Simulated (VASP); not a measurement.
These are PBE GGA, VASP's PBE PAW potentials (set 64) (plane waves; VASP) values and carry that method's errors.

Input for VASP

POSCAR:
```
Zr16Cl
43.7176030
  0.1477584963   0.0000000000   0.0000000000
  0.0738792481   0.1279626089   0.0000000000
  0.0000000000   0.0000000000   0.4999999981
Zr Cl
16 1
Cartesian
  0.1477584224   0.0427521139   0.1634685961
  0.0738791743   0.0426541603   0.1635848108
  0.1846132162   0.1065864880   0.1634685961
  0.1109036286   0.1065864880   0.1634685961
  0.0738792481   0.1279626089   0.2175219165
  0.0738792481   0.0002260705   0.2193640178
  0.0371354069   0.0638682692   0.2193640178
  0.1106230894   0.0638682692   0.2193640178
  0.1477584224   0.0437062583   0.2786043835
  0.0738791743   0.0426541603   0.2841856227
  0.1837869029   0.1061094158   0.2786043835
  0.1117299419   0.1061094158   0.2786043835
  0.0738792481   0.1279626089   0.3305389887
  0.1477584963   0.1268201258   0.3385903878
  0.1837087009   0.0645525460   0.3385903878
  0.1118082916   0.0645525460   0.3385903878
  0.0738791743   0.0426541603   0.3812324888
```

**INCAR**
```
ALGO  =  Normal
DIPOL  =  0.5 0.5 0.5
EDIFF  =  1E-6
ENCUT  =  400
GGA  =  PE
IDIPOL  =  3
ISMEAR  =  1
LASPH  =  .TRUE.
LCHARG  =  .FALSE.
LDIPOL  =  .TRUE.
LMAXMIX  =  4
LORBIT  =  11
LREAL  =  .FALSE.
LVHAR  =  .TRUE.
LWAVE  =  .FALSE.
NELM  =  100
NELMIN  =  4
PREC  =  Normal
SIGMA  =  0.1
SYSTEM  =  Zr16Cl
```

File KPOINTS:
```
kpoints
0
gamma
5 5 1
0 0 0
```

POTCAR, in this order: Zr_sv Cl (PBE.64 set). Program: vasp_std. Read from the step before: WAVECAR.

Output of the run:

File OUTCAR:
```
 ion  position               nearest neighbor table
   1  0.833  0.334  0.327-   5 3.01   8 3.08   7 3.08   3 3.22   4 3.22   2 3.23   2 3.23   3 3.24
                             4 3.24
   2  0.333  0.333  0.327-   6 3.06   7 3.06   8 3.06   4 3.23   3 3.23   4 3.23   3 3.23   1 3.23
                             1 3.23
   3  0.833  0.833  0.327-   5 3.01   7 3.08   6 3.08   1 3.22   4 3.22   2 3.23   2 3.23   1 3.24
                             4 3.24
   4  0.334  0.833  0.327-   5 3.01   8 3.08   6 3.08   1 3.22   3 3.22   2 3.23   2 3.23   1 3.24
                             3 3.24
   5  0.000  0.000  0.435-   1 3.01   4 3.01   3 3.01   7 3.23   8 3.23   7 3.23   8 3.23   6 3.23
                             6 3.23   9 3.28  12 3.28  11 3.28
   6  0.499  0.002  0.439-   2 3.06   3 3.08   4 3.08  11 3.18  12 3.18   8 3.21   7 3.21   5 3.23
                             5 3.23   8 3.25   7 3.25  10 3.39
   7  0.002  0.499  0.439-   2 3.06   3 3.08   1 3.08  11 3.18   9 3.18   6 3.21   8 3.21   5 3.23
                             5 3.23   6 3.25   8 3.25  10 3.39
   8  0.499  0.499  0.439-   2 3.06   4 3.08   1 3.08  12 3.18   9 3.18   6 3.21   7 3.21   5 3.23
                             5 3.23   6 3.25   7 3.25  10 3.39
   9  0.829  0.342  0.557-  13 2.97  11 3.15  12 3.15   8 3.18   7 3.18  16 3.19  15 3.19  10 3.24
                            10 3.24   5 3.28  11 3.31  12 3.31
  10  0.333  0.333  0.568-  14 3.05  15 3.05  16 3.05  12 3.24  11 3.24  12 3.24  11 3.24   9 3.24
                             9 3.24   6 3.39   7 3.39   8 3.39
  11  0.829  0.829  0.557-  13 2.97   9 3.15  12 3.15   7 3.18   6 3.18  15 3.19  14 3.19  10 3.24
                            10 3.24   5 3.28   9 3.31  12 3.31
  12  0.342  0.829  0.557-  13 2.97   9 3.15  11 3.15   8 3.18   6 3.18  16 3.19  14 3.19  10 3.24
                            10 3.24   5 3.28   9 3.31  11 3.31
...
```

**OSZICAR**
```
       N       E                     dE             d eps       ncg     rms          rms(c)
DAV:   1    -0.134381808807E+03   -0.13438E+03   -0.20232E-02  1732   0.266E-01    0.320E-01
DAV:   2    -0.135486108491E+03   -0.11043E+01   -0.43471E+00  1925   0.465E+00    0.455E+00
DAV:   3    -0.134370205861E+03    0.11159E+01   -0.34970E+00  1860   0.343E+00    0.228E-01
DAV:   4    -0.134376908627E+03   -0.67028E-02   -0.79899E-02  1620   0.415E-01    0.650E-02
DAV:   5    -0.134377176438E+03   -0.26781E-03   -0.45904E-03  1636   0.133E-01    0.436E-02
DAV:   6    -0.134377152927E+03    0.23511E-04   -0.35920E-04  1764   0.473E-02    0.267E-02
DAV:   7    -0.134377152860E+03    0.66950E-07   -0.36450E-05  1492   0.167E-02    0.228E-02
DAV:   8    -0.134377149942E+03    0.29183E-05   -0.85026E-06  1236   0.109E-02    0.143E-02
DAV:   9    -0.134377147791E+03    0.21510E-05   -0.67317E-06  1124   0.966E-03    0.696E-03
DAV:  10    -0.134377147583E+03    0.20769E-06   -0.33256E-06  1020   0.632E-03
   1 F= -.13437715E+03 E0= -.13437745E+03  d E =0.915589E-03
```

File OUTCAR:
```
------------------------ aborting loop because EDIFF is reached ----------------------------------------
  FORCE on cell =-STRESS in cart. coord.  units (eV):
  Direction    XX          YY          ZZ          XY          YZ          ZX
  --------------------------------------------------------------------------------------
  Total       -4.0342589     -4.0342587     -0.0644188      0.0000000      0.0000000      0.0000000
  in kB       -8.1827592     -8.1827588     -0.1306618      0.0000000      0.0000000      0.0000000
  external PRESSURE =      -5.4987266 kB  Pullay stress =       0.0000000 kB
  volume of cell :      789.90
      direct lattice vectors                 reciprocal lattice vectors
     6.459647280  0.000000000  0.000000000     0.154807214 -0.089377989  0.000000000
     3.229823640  5.594218536  0.000000000     0.000000000  0.178755977  0.000000000
     0.000000000  0.000000000 21.858801416     0.000000000  0.000000000  0.045748163
 POSITION                                       TOTAL-FORCE (eV/Angst)
 -----------------------------------------------------------------------------------
      6.45964      1.86902      7.14646        -0.000000      0.084067     -0.027346
      3.22982      1.86474      7.15154        -0.000000     -0.000000      0.143318
      8.07085      4.65971      7.14646        -0.072804     -0.042033     -0.027346
      4.84844      4.65971      7.14646         0.072804     -0.042033     -0.027346
      0.00000      0.00000      9.50954        -0.000000     -0.000000     -0.164710
      3.22982      0.00988      9.59007        -0.000000      0.006450     -0.043214
      1.62347      2.79217      9.59007         0.005586     -0.003225     -0.043214
      4.83618      2.79217      9.59007        -0.005586     -0.003225     -0.043214
      6.45964      1.91073     12.17992         0.000000     -0.069929      0.080468
      3.22982      1.86474     12.42391        -0.000000     -0.000000      0.002668
      8.03472      4.63885     12.17992         0.060561      0.034965      0.080468
      4.88457      4.63885     12.17992        -0.060561      0.034965      0.080468
      0.00000      0.00000     14.45037        -0.000000     -0.000000     -0.034555
      6.45965      5.54427     14.80236         0.000000     -0.006034     -0.014385
      8.03130      2.82208     14.80236        -0.005226      0.003017     -0.014385
      4.88799      2.82208     14.80236         0.005226      0.003017     -0.014385
      3.22982      1.86474     16.66657        -0.000000     -0.000000      0.066707
 -----------------------------------------------------------------------------------
    total drift:                                0.049906      0.028813     -0.003867
  FREE ENERGIE OF THE ION-ELECTRON SYSTEM (eV)
  ---------------------------------------------------
  free  energy   TOTEN  =      -134.3771475829 eV

  energy  without entropy=     -134.3780631721  energy(sigma->0) =     -134.37745278

 total charge

# of ion       s       p       d       tot
------------------------------------------
    1        2.247   5.933   1.639   9.820
    2        2.245   5.932   1.638   9.816
    3        2.247   5.933   1.639   9.820
    4        2.247   5.933   1.639   9.820
    5        2.239   5.961   1.658   9.858
    6        2.235   5.962   1.637   9.834
    7        2.235   5.962   1.637   9.834
    8        2.235   5.962   1.637   9.834
    9        2.236   5.962   1.638   9.836
   10        2.227   5.963   1.612   9.803
   11        2.236   5.962   1.638   9.836
   12        2.236   5.962   1.638   9.836
   13        2.243   5.936   1.673   9.852
   14        2.225   5.941   1.640   9.806
   15        2.225   5.941   1.640   9.806
   16        2.225   5.941   1.640   9.806
   17        1.600   3.519   0.000   5.120
--------------------------------------------------
tot         37.381  98.705  26.247 162.334
```
(Selected blocks of OUTCAR.)

This is a single-point run, converged electronically, on a geometry that is not fully relaxed: forces of up to 0.16 eV/Å remain.

The cell is a thin slab with vacuum, built from Zr (hcp): (001) face, Cl adsorbed.
